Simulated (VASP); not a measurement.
The cell holds one RbCl (rock salt) (110) slab, with vacuum along c, ions free to move until forces fall under 0.03 eV/Å, no reconstruction beyond this cell, dipole correction on. Ionisation potential and electron affinity count from the cell's own band edges, surface states included.

Here is the system:

```xyz
8
Lattice="4.7372 0.0000 0.0000 0.0000 6.6994 0.0000 0.0000 0.0000 24.7467" Properties=species:S:1:pos:R:3 pbc="T T T"
Rb     0.0000     0.0000     8.9132
Rb     2.3686     3.3497    11.0947
Rb     0.0000     0.0000    13.6520
Rb     2.3686     3.3497    15.8335
Cl     2.3686     0.0000    11.1073
Cl     0.0000     3.3497     8.8862
Cl     2.3686     0.0000    15.8606
Cl     0.0000     3.3497    13.6394
```

These are PBE GGA, VASP's PBE PAW potentials (set 64) (plane waves; VASP 6.6.1) values and carry that method's errors. Run with 400 eV cut-off, 4×3×1 Γ-centred mesh, Gaussian smearing of 0.050 eV, potentials Rb_sv Cl.

Slab and bulk use different k-meshes, so the surface energy is good to a few per cent at best.

Question: Predict its surface energy, ionisation potential, electron affinity, band gap (on the k-mesh).

Answer: 
```yaml
surface_energy: 0.22 J/m^2
ionisation_potential: 5.63 eV
electron_affinity: 1.46 eV
band gap (on the k-mesh): 4.17 eV
```

The cell is a thin slab with vacuum, built from RbCl (rock salt): (110) face.
